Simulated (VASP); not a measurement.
All values below come from PBEsol GGA, VASP's PBE PAW potentials (set 64) (plane waves; VASP).

VASP ran on this input.

POSCAR:
```
TiSe2
1.0
  1.7370218490  -3.0086101630   0.0000000000
  1.7370218490   3.0086101630   0.0000000000
  0.0000000000   0.0000000000   6.0235941790
Ti Se
1 2
Cartesian
  0.0000000000   0.0000000000   0.0000000000
  1.7370218490   1.0028720601   1.5470080866
  1.7370218490  -1.0028720601   4.4765860924
```

**INCAR**
```
! general
SYSTEM =TiSe2
PREC   =Accurate
ENCUT  =520   ! plane-wave cut-off (eV)
LREAL  =.FALSE.
LASPH  =.TRUE.   ! aspherical one-centre terms

! electronic loop
EDIFF  =1E-6   ! SCF stop (eV)
NELM   =100
ALGO   =Normal
LMAXMIX=4

! smearing
ISMEAR =1   ! Methfessel-Paxton
SIGMA  =0.1   ! width (eV)

! functional
GGA    =PS   ! PBEsol

! ions
IBRION =2   ! conjugate gradients
NSW    =60   ! most ionic steps
ISIF   =3
EDIFFG =-0.02

! output
LWAVE  =.FALSE.
LCHARG =.FALSE.
```

KPOINTS:
```
Automatic mesh
0
Gamma
9 9 5
0 0 0
```

POTCAR, in this order: Ti_sv Se (PBE.64 set). Program: vasp_std.

The resulting files:

File OSZICAR:
```
       N       E                     dE             d eps       ncg     rms          rms(c)
DAV:   1     0.200064846647E+03    0.20006E+03   -0.11668E+04  1600   0.148E+03
DAV:   2    -0.126171181896E+01   -0.20133E+03   -0.19938E+03  1704   0.374E+02
DAV:   3    -0.218293526725E+02   -0.20568E+02   -0.20223E+02  2528   0.105E+02
DAV:   4    -0.223890381172E+02   -0.55969E+00   -0.55950E+00  1960   0.182E+01
DAV:   5    -0.224124573293E+02   -0.23419E-01   -0.23418E-01  2552   0.310E+00    0.130E+01
DAV:   6    -0.210208462537E+02    0.13916E+01   -0.43976E+01  2144   0.492E+01    0.106E+01
DAV:   7    -0.197402641019E+02    0.12806E+01   -0.26085E+01  2256   0.342E+01    0.488E+00
DAV:   8    -0.195066811171E+02    0.23358E+00   -0.34973E+00  1992   0.144E+01    0.191E+00
DAV:   9    -0.194634984118E+02    0.43183E-01   -0.40057E-01  2016   0.487E+00    0.388E-01
DAV:  10    -0.194646484193E+02   -0.11500E-02   -0.15610E-02  1832   0.112E+00    0.207E-01
DAV:  11    -0.194646636656E+02   -0.15246E-04   -0.13625E-02  2376   0.767E-01    0.153E-01
DAV:  12    -0.194642691876E+02    0.39448E-03   -0.21938E-03  2192   0.317E-01    0.404E-02
DAV:  13    -0.194642667737E+02    0.24140E-05   -0.55580E-05  1864   0.557E-02    0.186E-02
DAV:  14    -0.194642612925E+02    0.54811E-05   -0.34798E-05  2296   0.385E-02    0.361E-03
DAV:  15    -0.194642613131E+02   -0.20546E-07   -0.12571E-06  1040   0.822E-03
   1 F= -.19464261E+02 E0= -.19464287E+02  d E =-.194643E+02
       N       E                     dE             d eps       ncg     rms          rms(c)
DAV:   1    -0.194667048425E+02   -0.24435E-02   -0.87970E-02  1608   0.344E+00    0.276E-01
DAV:   2    -0.194660280805E+02    0.67676E-03   -0.20686E-02  1824   0.108E+00    0.233E-01
DAV:   3    -0.194652361487E+02    0.79193E-03   -0.82830E-03  2128   0.651E-01    0.102E-01
DAV:   4    -0.194650041606E+02    0.23199E-03   -0.97823E-04  2024   0.226E-01    0.201E-02
DAV:   5    -0.194650018917E+02    0.22688E-05   -0.57429E-05  1752   0.644E-02    0.918E-03
DAV:   6    -0.194650019860E+02   -0.94268E-07   -0.41383E-06  1784   0.166E-02
   2 F= -.19465002E+02 E0= -.19465022E+02  d E =-.740673E-03
       N       E                     dE             d eps       ncg     rms          rms(c)
DAV:   1    -0.194668377087E+02   -0.18358E-02   -0.77331E-02  1608   0.322E+00    0.258E-01
DAV:   2    -0.194662290020E+02    0.60871E-03   -0.17907E-02  1824   0.100E+00    0.216E-01
DAV:   3    -0.194655501883E+02    0.67881E-03   -0.71211E-03  2096   0.605E-01    0.953E-02
DAV:   4    -0.194653471830E+02    0.20301E-03   -0.86237E-04  2024   0.213E-01    0.189E-02
DAV:   5    -0.194653452331E+02    0.19498E-05   -0.50613E-05  1736   0.601E-02    0.861E-03
DAV:   6    -0.194653453479E+02   -0.11480E-06   -0.36642E-06  1728   0.155E-02
   3 F= -.19465345E+02 E0= -.19465343E+02  d E =-.108403E-02
       N       E                     dE             d eps       ncg     rms          rms(c)
DAV:   1    -0.194656991991E+02   -0.35397E-03   -0.16146E-02  1608   0.147E+00    0.118E-01
DAV:   2    -0.194655725070E+02    0.12669E-03   -0.37461E-03  1832   0.460E-01    0.983E-02
DAV:   3    -0.194654304604E+02    0.14205E-03   -0.14731E-03  2088   0.276E-01    0.434E-02
DAV:   4    -0.194653883791E+02    0.42081E-04   -0.17708E-04  2008   0.965E-02    0.868E-03
DAV:   5    -0.194653880009E+02    0.37823E-06   -0.10357E-05  1768   0.271E-02    0.393E-03
DAV:   6    -0.194653880377E+02   -0.36863E-07   -0.62610E-07   920   0.702E-03
   4 F= -.19465388E+02 E0= -.19465372E+02  d E =-.112672E-02
       N       E                     dE             d eps       ncg     rms          rms(c)
DAV:   1    -0.194674159574E+02   -0.20280E-02   -0.87423E-02  1696   0.279E+00    0.327E-01
DAV:   2    -0.194672646397E+02    0.15132E-03   -0.35793E-02  1968   0.154E+00    0.249E-01
DAV:   3    -0.194659901059E+02    0.12745E-02   -0.12969E-02  2096   0.768E-01    0.812E-02
DAV:   4    -0.194658723033E+02    0.11780E-03   -0.94046E-04  2224   0.256E-01    0.333E-02
DAV:   5    -0.194658827777E+02   -0.10474E-04   -0.56206E-05  1976   0.658E-02    0.165E-02
DAV:   6    -0.194658899049E+02   -0.71273E-05   -0.20322E-05  2656   0.233E-02    0.694E-03
DAV:   7    -0.194658907563E+02   -0.85141E-06   -0.14405E-06  1064   0.110E-02
   5 F= -.19465891E+02 E0= -.19465869E+02  d E =-.502719E-03
       N       E                     dE             d eps       ncg     rms          rms(c)
DAV:   1    -0.194803927918E+02   -0.14503E-01   -0.78828E-01  1728   0.838E+00    0.979E-01
DAV:   2    -0.194789671376E+02    0.14257E-02   -0.31409E-01  1984   0.454E+00    0.766E-01
DAV:   3    -0.194676087582E+02    0.11358E-01   -0.12334E-01  2088   0.235E+00    0.259E-01
DAV:   4    -0.194664289545E+02    0.11798E-02   -0.10063E-02  2272   0.835E-01    0.105E-01
DAV:   5    -0.194665118627E+02   -0.82908E-04   -0.58150E-04  1936   0.217E-01    0.488E-02
DAV:   6    -0.194665733577E+02   -0.61495E-04   -0.18481E-04  2592   0.696E-02    0.231E-02
DAV:   7    -0.194665781161E+02   -0.47584E-05   -0.19760E-05  1944   0.379E-02    0.437E-03
DAV:   8    -0.194665782797E+02   -0.16365E-06   -0.16694E-06  1032   0.107E-02
   6 F= -.19466578E+02 E0= -.19466536E+02  d E =-.119024E-02
       N       E                     dE             d eps       ncg     rms          rms(c)
DAV:   1    -0.194810559296E+02   -0.14478E-01   -0.35128E-01  2008   0.710E+00    0.104E+00
DAV:   2    -0.194774751245E+02    0.35808E-02   -0.26157E-01  2000   0.431E+00    0.680E-01
DAV:   3    -0.194672709987E+02    0.10204E-01   -0.11223E-01  2128   0.218E+00    0.250E-01
DAV:   4    -0.194662369387E+02    0.10341E-02   -0.86037E-03  1832   0.827E-01    0.700E-02
DAV:   5    -0.194663877834E+02   -0.15084E-03   -0.65476E-04  2104   0.190E-01    0.412E-02
DAV:   6    -0.194664510378E+02   -0.63254E-04   -0.12146E-04  2720   0.472E-02    0.312E-02
DAV:   7    -0.194664829475E+02   -0.31910E-04   -0.40937E-05  1928   0.535E-02    0.720E-03
DAV:   8    -0.194664838293E+02   -0.88177E-06   -0.21749E-05  1992   0.264E-02    0.563E-03
DAV:   9    -0.194664845293E+02   -0.70003E-06   -0.23519E-06  1320   0.123E-02
   7 F= -.19466485E+02 E0= -.19466434E+02  d E =0.937504E-04
       N       E                     dE             d eps       ncg     rms          rms(c)
DAV:   1    -0.194716864464E+02   -0.52026E-02   -0.11879E-01  2024   0.414E+00    0.617E-01
DAV:   2    -0.194708967793E+02    0.78967E-03   -0.99741E-02  2000   0.263E+00    0.403E-01
DAV:   3    -0.194668955402E+02    0.40012E-02   -0.38030E-02  2136   0.128E+00    0.125E-01
DAV:   4    -0.194666319453E+02    0.26359E-03   -0.21036E-03  1720   0.409E-01    0.352E-02
DAV:   5    -0.194666770553E+02   -0.45110E-04   -0.21692E-04  2184   0.926E-02    0.270E-02
DAV:   6    -0.194666949215E+02   -0.17866E-04   -0.42957E-05  2640   0.348E-02    0.181E-02
DAV:   7    -0.194667028111E+02   -0.78895E-05   -0.15916E-05  2112   0.288E-02    0.548E-03
DAV:   8    -0.194667027291E+02    0.82004E-07   -0.74423E-06  1712   0.147E-02
   8 F= -.19466703E+02 E0= -.19466657E+02  d E =-.124449E-03
```

File OUTCAR:
```
------------------------ aborting loop because EDIFF is reached ----------------------------------------
  FORCE on cell =-STRESS in cart. coord.  units (eV):
  Direction    XX          YY          ZZ          XY          YZ          ZX
  --------------------------------------------------------------------------------------
  Total       -0.0006168     -0.0006168      0.0133974      0.0000000      0.0000000      0.0000000
  in kB       -0.0158976     -0.0158976      0.3452876      0.0000000      0.0000000      0.0000000
  external PRESSURE =       0.1044974 kB  Pullay stress =       0.0000000 kB
  volume of cell :       62.17
      direct lattice vectors                 reciprocal lattice vectors
     1.740550411 -3.014721812  0.000000000     0.287265452 -0.165852782  0.000000000
     1.740550411  3.014721812 -0.000000000     0.287265452  0.165852782 -0.000000000
    -0.000000000  0.000000000  5.923613954     0.000000000  0.000000000  0.168815863
  FREE ENERGIE OF THE ION-ELECTRON SYSTEM (eV)
  ---------------------------------------------------
  free  energy   TOTEN  =       -19.4667027291 eV

  energy  without entropy=      -19.4665670216  energy(sigma->0) =      -19.46665749

 reached required accuracy - stopping structural energy minimisation
```
(Selected blocks of OUTCAR.)

**CONTCAR**
```
TiSe2
   1.00000000000000
     1.7405504110550163   -3.0147218121583070    0.0000000000000000
     1.7405504110550163    3.0147218121583070   -0.0000000000000000
    -0.0000000000000000    0.0000000000000000    5.9236139535352121
  Ti              Se
     1     2
Direct
     0.0000000000000000    0.0000000000000000    0.0000000000000000
     0.3333330000000032    0.6666669999999968    0.2604855218327152
     0.6666669999999968    0.3333330000000032    0.7395144781672849
```

Without a dispersion term in the relaxation, distances and binding between the weakly bound layers, chains or molecules are unreliable, and so is what depends on them.

The compound is TiSe2 in the 1T layered structure. This run relaxes it. Symmetry was kept, so distortions that lower it aren't found. The start is the result of an earlier pass.
